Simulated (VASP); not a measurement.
Data:

```
Sn
1.0
   -2.84270     2.84270     1.54266
    2.84270    -2.84270     1.54266
    2.84270     2.84270    -1.54266
Sn
2
Cartesian
  2.84270   0.00000   0.77133
  0.00000   0.00000   0.00000
```

Level of theory: PBEsol GGA, VASP's PBE PAW potentials (set 64) (plane waves; VASP). Settings: 500 eV cut-off, 13×13×13 Γ-centred mesh, first-order Methfessel-Paxton smearing of 0.10 eV, potentials Sn_d.

Energy and stress use the plane-wave basis of the starting cell.

The ions, cell shape and volume at an external pressure of 10.0 GPa are relaxed. Predict the relaxed structure.

```
Sn
1.0
   -2.79333     2.79333     1.51101
    2.79333    -2.79333     1.51101
    2.79333     2.79333    -1.51101
Sn
2
Direct
  0.25000   0.75000   0.50000
  0.00000   0.00000   0.00000
```
Space group I4_1/amd (141), at a tolerance of 0.03 Å.

How do energy and volume change from the first to the last step?

The energy (σ→0) changes by +62.3 meV/atom and the volume by -5.4 %, in 7 ionic steps.

```tsv
step	E(σ→0) (eV)	max force (eV/Å)	pressure (GPa)	volume (Å³)
1	-8.4668	0.000	4.97	49.86
2	-8.1151	0.000	16.95	44.43
3	-8.3448	0.000	9.93	47.20
4	-8.3415	0.000	10.08	47.15
5	-8.3458	0.000	9.89	47.22
6	-8.3453	0.000	9.91	47.21
7	-8.3422	0.000	10.04	47.16
```

The compound is Sn in the beta structure. This run relaxes it under an external pressure of 10 GPa. Symmetry was kept, so distortions that lower it aren't found.
